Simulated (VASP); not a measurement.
All values below come from LDA (Ceperley-Alder, Perdew-Zunger), VASP's LDA PAW potentials (set 64) (plane waves; VASP).

VASP input:

**KPOINTS**
```
k-points along high-symmetry lines
15
Line-mode
Reciprocal
  0.000000   0.000000   0.000000 ! GAMMA
  0.000000   0.500000   0.000000 ! X

  0.000000   0.500000   0.000000 ! X
  0.500000   0.500000   0.000000 ! M

  0.500000   0.500000   0.000000 ! M
  0.000000   0.000000   0.000000 ! GAMMA

  0.000000   0.000000   0.000000 ! GAMMA
  0.500000   0.500000   0.500000 ! R

  0.500000   0.500000   0.500000 ! R
  0.000000   0.500000   0.000000 ! X

  0.500000   0.500000   0.500000 ! R
  0.500000   0.500000   0.000000 ! M
```

### POSCAR
```
Se
1.0
  2.7723329933   0.0000000000   0.0000000000
  0.0000000000   2.7723329933   0.0000000000
  0.0000000000   0.0000000000   2.7723329933
Se
1
Direct
  0.0000000000   0.0000000000   0.0000000000
```

INCAR:
```
SYSTEM=Se
ALGO=Normal
LREAL=.FALSE.
ISMEAR=0
PREC=Accurate
LORBIT=11   ! lm-projected
LCHARG=.FALSE.
LMAXMIX=4   ! l cut-off of mixed one-centre charges
NELM=100   ! most electronic steps
ICHARG=11
EDIFF=1E-7
LASPH=.TRUE.   ! aspherical one-centre terms
ENCUT=400   ! plane-wave cut-off (eV)
SIGMA=0.05   ! width (eV)
LWAVE=.FALSE.
```

POTCAR, in this order: Se (LDA.64 set). Program: vasp_std. Read from the step before: CHGCAR.

Output

### OUTCAR
```
 ion  position               nearest neighbor table
   1  0.000  0.000  0.000-
  LATTYP: Found a simple cubic cell.
 ALAT       =     2.7723329933
 Subroutine PRICEL returns:
 Original cell was already a primitive cell.
 Subroutine GETGRP returns: Found 48 space group operations
The static configuration has the point symmetry O_h .
The dynamic configuration has the point symmetry O_h .
 Subroutine INISYM returns: Found 48 space group operations
   k-points           NKPTS =     90   k-points in BZ     NKDIM =     90   number of bands    NBANDS=      7
   number of dos      NEDOS =    301   number of ions     NIONS =      1
   total plane-waves  NPLWV =   5832
   dimension x,y,z NGX =    18 NGY =   18 NGZ =   18
   dimension x,y,z NGXF=    36 NGYF=   36 NGZF=   36
   ions per type =               1
   PREC   = accura    normal or accurate (medium, high low for compatibility)
   ISTART =      0    job   : 0-new  1-cont  2-samecut
   ICHARG =     11    charge: 1-file 2-atom 10-const
   ISPIN  =      1    spin polarized calculation?
   LNONCOLLINEAR =      F non collinear calculations
   LSORBIT =      F    spin-orbit coupling
   INIWAV =      1    electr: 0-lowe 1-rand  2-diag
   ENCUT  =  400.0 eV  29.40 Ry    5.42 a.u.   4.52  4.52  4.52*2*pi/ulx,y,z
   NELM   =    100;   NELMIN=  2; NELMDL= -5     # of ELM steps
...
```

### OSZICAR
```
       N       E                     dE             d eps       ncg     rms          rms(c)
DAV:   1     0.871575956233E+01    0.87158E+01   -0.24674E+03  1309   0.574E+02
DAV:   2    -0.310555243960E+01   -0.11821E+02   -0.10439E+02  1701   0.723E+01
DAV:   3    -0.335577718670E+01   -0.25022E+00   -0.25010E+00  1547   0.114E+01
DAV:   4    -0.335614343464E+01   -0.36625E-03   -0.36625E-03  1750   0.497E-01
DAV:   5    -0.335614401014E+01   -0.57549E-06   -0.57542E-06  1540   0.149E-02
DAV:   6    -0.335614401170E+01   -0.15618E-08   -0.14373E-08  1708   0.723E-04
   1 F= -.33561440E+01 E0= -.33557927E+01  d E =-.702620E-03
```

### OUTCAR
```
 val. band max:        6.6290118225   @ k =   0.1429   0.5000   0.1429

 cond. band min:       6.6914035218   @ k =   0.0000   0.0357   0.0000



 k-point     1 :       0.0000    0.0000    0.0000
  band No.  band energies     occupation
      1     -11.1058      2.00000
      2       6.9324      0.00000
      3       6.9324      0.00000
      4       6.9324      0.00000
      5      13.1695      0.00000
      6      13.1695      0.00000
      7      13.4333      0.00000

 k-point     2 :       0.0000    0.0357    0.0000
  band No.  band energies     occupation
      1     -11.0863      2.00000
      2       6.6914      0.23194
      3       6.9480      0.00000
      4       6.9480      0.00000
      5      13.1888      0.00000
      6      13.3101      0.00000
      7      13.5956      0.00000

 k-point     3 :       0.0000    0.0714    0.0000
  band No.  band energies     occupation
      1     -11.0278      2.00000
      2       6.0696      2.00000
      3       6.9944      0.00000
      4       6.9944      0.00000
      5      13.2467      0.00000
      6      13.4269      0.00000
      7      14.2850      0.00000

 k-point     4 :       0.0000    0.1071    0.0000
  band No.  band energies     occupation
      1     -10.9313      2.00000
      2       5.2416      2.00000
      3       7.0707      0.00000
      4       7.0707      0.00000
      5      13.3425      0.00000
      6      13.5484      0.00000
      7      15.2929      0.00000

 k-point     5 :       0.0000    0.1429    0.0000
  band No.  band energies     occupation
      1     -10.7980      2.00000
      2       4.3273      2.00000
      3       7.1746      0.00000
      4       7.1746      0.00000
      5      13.4749      0.00000
      6      13.7090      0.00000
      7      16.4529      0.00000

 k-point     6 :       0.0000    0.1786    0.0000
  band No.  band energies     occupation
      1     -10.6300      2.00000
      2       3.3922      2.00000
...
```

The density is held fixed in this step, so its total energy and stress have no physical meaning. The occupations and the Fermi level come from the points of the path alone, not from a regular mesh. The crystal is a metal in this calculation: band 2 crosses the Fermi level near Γ, and the printed band maximum and minimum don't mark a gap.

The structure comes from a computed database's Se entry (Pm-3m); how it stands against other phases isn't given here. It was relaxed first.
